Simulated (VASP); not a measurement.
OSZICAR of a VASP run on Cu3Au (L1_2):

OSZICAR:
```
       N       E                     dE             d eps       ncg     rms          rms(c)
DAV:   1     0.364171531471E+03    0.36417E+03   -0.20858E+04  1900   0.283E+03
DAV:   2     0.188590016996E+02   -0.34531E+03   -0.33573E+03  1824   0.456E+02
DAV:   3    -0.158377110703E+02   -0.34697E+02   -0.33115E+02  2196   0.183E+02
DAV:   4    -0.169701833618E+02   -0.11325E+01   -0.11267E+01  2528   0.378E+01
DAV:   5    -0.169816378510E+02   -0.11454E-01   -0.11452E-01  2692   0.327E+00    0.174E+01
DAV:   6    -0.152008769304E+02    0.17808E+01   -0.24014E+01  2038   0.114E+02    0.704E+00
DAV:   7    -0.143189342759E+02    0.88194E+00   -0.63828E+00  2264   0.828E+01    0.595E+00
DAV:   8    -0.142752071141E+02    0.43727E-01   -0.42146E-01  2720   0.102E+01    0.361E+00
DAV:   9    -0.142688481724E+02    0.63589E-02   -0.27101E-01  2812   0.128E+01    0.192E+00
DAV:  10    -0.142455188147E+02    0.23329E-01   -0.11672E-01  2970   0.897E+00    0.198E-01
DAV:  11    -0.142461564342E+02   -0.63762E-03   -0.87938E-03  2626   0.112E+00    0.176E-01
DAV:  12    -0.142460616739E+02    0.94760E-04   -0.32401E-04  2704   0.223E-01    0.433E-02
DAV:  13    -0.142460506340E+02    0.11040E-04   -0.89642E-05  2772   0.117E-01    0.544E-03
DAV:  14    -0.142460495277E+02    0.11063E-05   -0.64962E-06  2402   0.394E-02    0.298E-03
DAV:  15    -0.142460497012E+02   -0.17345E-06   -0.12652E-07  1196   0.507E-03    0.197E-03
DAV:  16    -0.142460496959E+02    0.52341E-08   -0.99729E-08  1012   0.989E-03
   1 F= -.16845776E+02 E0= -.16844392E+02  d E =-.415096E-02
```

Problem. Which electronic solver shows in the log?

Solution. It is blocked Davidson (ALGO = Normal, or the opening steps of other solvers). The INCAR had ALGO = Normal.

Problem. Can the final energy be trusted as converged?

Solution. The run converged. It stopped with EDIFF = 1E-7, NELM = 100 (PBE GGA with D3 dispersion (Becke-Johnson damping), plane waves, VASP's PBE PAW potentials (set 64)).

The compound is Cu3Au in the L1_2 structure. This cell is one point of a volume scan, at 0.94 of the reference volume.
